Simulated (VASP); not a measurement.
Output of a VASP run:

**OSZICAR**
```
       N       E                     dE             d eps       ncg     rms          rms(c)
DAV:   1     0.256695974534E+03    0.25670E+03   -0.14045E+04 10616   0.191E+03
DAV:   2     0.666492567085E+01   -0.25003E+03   -0.24145E+03 10572   0.407E+02
DAV:   3    -0.335021476489E+02   -0.40167E+02   -0.38358E+02 15654   0.170E+02
DAV:   4    -0.353558896979E+02   -0.18537E+01   -0.18114E+01 14180   0.368E+01
DAV:   5    -0.353970787345E+02   -0.41189E-01   -0.41087E-01 15032   0.492E+00    0.224E+01
DAV:   6    -0.312573203983E+02    0.41398E+01   -0.66088E+01 16612   0.111E+02    0.251E+01
DAV:   7    -0.299036439107E+02    0.13537E+01   -0.10785E+01 16544   0.717E+01    0.126E+01
DAV:   8    -0.299900777085E+02   -0.86434E-01   -0.14077E+00 11324   0.103E+01    0.774E+00
DAV:   9    -0.299444388173E+02    0.45639E-01   -0.25902E-01 17938   0.115E+01    0.162E+00
DAV:  10    -0.299453334470E+02   -0.89463E-03   -0.78405E-02 14254   0.655E+00    0.452E-01
DAV:  11    -0.299440413143E+02    0.12921E-02   -0.22077E-02 16296   0.224E+00    0.103E-01
DAV:  12    -0.299441333828E+02   -0.92068E-04   -0.12715E-03 10860   0.360E-01    0.706E-02
DAV:  13    -0.299441283434E+02    0.50394E-05   -0.29540E-04 13996   0.243E-01    0.309E-02
DAV:  14    -0.299441239653E+02    0.43781E-05   -0.16214E-05 13382   0.769E-02    0.144E-02
DAV:  15    -0.299441238619E+02    0.10339E-06   -0.65589E-06 10188   0.354E-02
   1 F= -.30569118E+02 E0= -.30568536E+02  d E =-.305691E+02  mag=     0.0000
```

**OUTCAR**
```
------------------------ aborting loop because EDIFF is reached ----------------------------------------
 Edisp (eV)   -0.62499
  FORCE on cell =-STRESS in cart. coord.  units (eV):
  Direction    XX          YY          ZZ          XY          YZ          ZX
  --------------------------------------------------------------------------------------
  Total       0.00865     0.00865     0.00865    -0.01715    -0.01715    -0.01715
  in kB       0.36294     0.36294     0.36294    -0.71989    -0.71989    -0.71989
  external pressure =        0.36 kB  Pullay stress =        0.00 kB
  volume of cell :       38.17
      direct lattice vectors                 reciprocal lattice vectors
     4.491610605  2.482446682  2.482446682     0.367062087 -0.130657381 -0.130657381
     2.482446682  4.491610605  2.482446682    -0.130657381  0.367062087 -0.130657381
     2.482446682  2.482446682  4.491610605    -0.130657381 -0.130657381  0.367062087
 POSITION                                       TOTAL-FORCE (eV/Angst)
 -----------------------------------------------------------------------------------
      0.00000      0.00000      0.00000        -0.000000      0.000000     -0.000000
      4.72825      4.72825      4.72825         0.000000      0.000000     -0.000000
      2.36413      2.36413      2.36413         0.000000     -0.000000      0.000000
      7.09238      7.09238      7.09238         0.000000     -0.000000      0.000000
 -----------------------------------------------------------------------------------
    total drift:                                0.000000     -0.000000     -0.000000
  FREE ENERGIE OF THE ION-ELECTRON SYSTEM (eV)
  ---------------------------------------------------
  free  energy   TOTEN  =       -30.5691178156 eV

  energy  without entropy=      -30.5673716155  energy(sigma->0) =      -30.56853575

 total charge

# of ion       s       p       d       tot
------------------------------------------
    1        0.302   0.383   6.148   6.833
    2        0.302   0.383   6.148   6.833
    3        1.565   3.429   0.000   4.994
    4        1.565   3.429   0.000   4.994
--------------------------------------------------
tot          3.734   7.625  12.295  23.654

 magnetization (x)

# of ion       s       p       d       tot
------------------------------------------
    1        0.001  -0.007   3.386   3.380
    2       -0.001   0.007  -3.386  -3.380
    3        0.000   0.000   0.000   0.000
    4        0.000   0.000   0.000   0.000
--------------------------------------------------
tot          0.000   0.000   0.000   0.000

 reached required accuracy - stopping structural energy minimisation
```
(Selected blocks of OUTCAR.)

File POSCAR:
```
FeO
1
    4.4916106049     2.4824466817     2.4824466817
    2.4824466817     4.4916106049     2.4824466817
    2.4824466817     2.4824466817     4.4916106049
Fe O
2 2
Direct
  0.0000000000   0.0000000000   0.0000000000
  0.5000000000   0.5000000000   0.5000000000
  0.2500000000   0.2500000000   0.2500000000
  0.7500000000   0.7500000000   0.7500000000
```

Write an INCAR and KPOINTS that could have produced this output.

Several could match; the one computed here: the input of the run itself, PBE GGA with D3 dispersion (zero damping), plane waves, VASP's PBE PAW potentials (set 64).

### KPOINTS
```
Automatic mesh
0
G
11 11 11
0 0 0
```

### INCAR
```
SYSTEM  =  FeO
PREC  =  Accurate; ENCUT  =  520; LREAL  =  .FALSE.
LASPH  =  .TRUE.
EDIFF  =  1E-6; NELM  =  100; ALGO  =  Normal
LMAXMIX  =  4
ISMEAR  =  1; SIGMA  =  0.1
GGA  =  PE; IVDW  =  11
MAGMOM  =  4.0 -4.0 0.0 0.0
ISPIN  =  2
IBRION  =  2; NSW  =  60; ISIF  =  3
EDIFFG  =  -0.02
LWAVE  =  .FALSE.; LCHARG  =  .FALSE.; LORBIT  =  10
```

POTCAR, in this order: Fe O (PBE.64 set). Program: vasp_std.

The compound is FeO in the rock salt, AFM-II order structure. It was relaxed first, which changed the volume by -6 %. The start is the result of an earlier pass.
